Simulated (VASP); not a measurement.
Data:

```xyz
12
Lattice="3.5435 0.0000 0.0000 0.0000 3.5435 0.0000 0.0000 0.0000 25.6031" Properties=species:S:1:pos:R:3 pbc="T T T"
Fe     0.0000     3.5435     8.3601
Fe     0.0000     3.5435    11.9266
Fe     0.0000     3.5435    15.5158
Ni     1.7718     1.7718     8.4504
Ni     0.0000     1.7718    10.1413
Ni     1.7718     3.5435    10.1413
Ni     1.7718     1.7718    11.9259
Ni     0.0000     1.7718    13.6883
Ni     1.7718     0.0000    13.6883
Ni     1.7718     1.7718    15.4588
Ni     0.0000     1.7718    17.1609
Ni     1.7718     3.5435    17.1609
```
Starting moments (μB, in the order of the record's atoms Fe Fe Fe Ni Ni Ni Ni Ni Ni Ni Ni Ni): 3.0 3.0 3.0 0.7 0.7 0.7 0.7 0.7 0.7 0.7 0.7 0.7.

Level of theory: PBE GGA, VASP's PBE PAW potentials (set 64) (plane waves; VASP). Run with PREC = Normal, 400 eV cut-off, 8×8×1 Γ-centred mesh, first-order Methfessel-Paxton smearing of 0.10 eV, potentials Fe Ni.

Q: Predict the cell moment, energy per atom (σ→0), band gap (on the k-mesh) with the smallest direct gap where there is one.

A: 
The band gap (on the k-mesh) is none (metal, semimetal or under 0.01 eV), the cell moment is 14.43 μB and the energy per atom (σ→0) comes out as -5.950 eV/atom.

Q: Give the moment on each site (PAW-sphere projection).

A: 
```csv
site,moment (μB)
Fe1,3.05
Fe2,2.90
Fe3,2.81
Ni4,0.65
Ni5,0.61
Ni6,0.61
Ni7,0.62
Ni8,0.64
Ni9,0.64
Ni10,0.63
Ni11,0.68
Ni12,0.68
```

The absolute energy has meaning only against runs of the same code, potentials and settings.

The cell is a thin slab with vacuum, built from Ni3Fe (L1_2): (100) face.
